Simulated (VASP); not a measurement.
Consider the following.

```
CELL_PARAMETERS angstrom
      2.18163     0.00000     0.00000
     -1.09082     1.88935     0.00000
      0.00000     0.00000     3.54209
ATOMIC_POSITIONS crystal
  C  0.33333 0.66667 0.25000
  C  0.66667 0.33333 0.75000
```

Level of theory: r2SCAN meta-GGA, VASP's PBE PAW potentials (set 64) (plane waves; VASP). Settings: 520 eV cut-off, 12×12×7 Γ-centred mesh, Gaussian smearing of 0.050 eV, potentials C.

Energy and stress use the plane-wave basis of the starting cell.

Problem. The ions, cell shape and volume are relaxed. Which structure does the run end with?

Solution. 
```
CELL_PARAMETERS angstrom
      2.47134     0.00000     0.00000
     -1.23567     2.14024     0.00000
      0.00000     0.00000     2.29669
ATOMIC_POSITIONS crystal
  C  0.33333 0.66667 0.25000
  C  0.66667 0.33333 0.75000
```
Space group P6_3/mmc (194), at a tolerance of 0.03 Å.

Problem. How do energy and volume change from the first to the last step?

Solution. The energy (σ→0) changes by -1295.6 meV/atom and the volume by -16.8 %, in 25 ionic steps.

| step | E(σ→0) (eV) | max force (eV/Å) | pressure (GPa) | volume (Å³) |
|---|---|---|---|---|
| 1 | -10.3789 | 0.000 | -5.86 | 14.60 |
| 2 | -10.4045 | 0.000 | -0.72 | 14.04 |
| 3 | -10.4071 | 0.000 | 0.57 | 13.92 |
| 4 | -10.4099 | 0.000 | 3.97 | 13.68 |
| 5 | -10.4200 | 0.000 | 4.15 | 13.84 |
| 6 | -10.4296 | 0.000 | 3.00 | 13.99 |
| 7 | -10.5277 | 0.000 | -3.72 | 14.27 |
| 8 | -11.0519 | 0.000 | -17.81 | 14.76 |
| 9 | -12.3627 | 0.000 | -42.46 | 15.36 |
| 10 | -12.4451 | 0.000 | -41.64 | 15.42 |
| 11 | -12.4207 | 0.000 | -41.36 | 15.40 |
| 12 | -12.4050 | 0.000 | -41.76 | 15.39 |
| 13 | -12.4889 | 0.000 | -39.93 | 15.10 |
| 14 | -12.7072 | 0.000 | -33.45 | 14.25 |
| 15 | -12.9521 | 0.000 | -9.72 | 12.64 |
| 16 | -12.9606 | 0.000 | -2.19 | 12.27 |
| 17 | -12.9606 | 0.000 | -0.83 | 12.22 |
| 18 | -12.9620 | 0.000 | -0.22 | 12.19 |
| 19 | -12.9668 | 0.000 | 1.85 | 12.11 |
| 20 | -12.9672 | 0.000 | 4.54 | 11.96 |
| 21 | -12.9673 | 0.000 | 3.09 | 12.04 |
| 22 | -12.9695 | 0.000 | 1.12 | 12.11 |
| 23 | -12.9641 | 0.000 | -4.06 | 12.30 |
| 24 | -12.9700 | 0.000 | -0.31 | 12.16 |
| 25 | -12.9700 | 0.000 | 0.00 | 12.15 |

The structure was generated: C was put into the hcp type (P6_3/mmc), which need not be its known phase. This run relaxes it. Symmetry was kept, so distortions that lower it aren't found. The k-mesh is coarse (spacing up to 0.39 per Å, 2π included), so the numbers may not be converged in it.
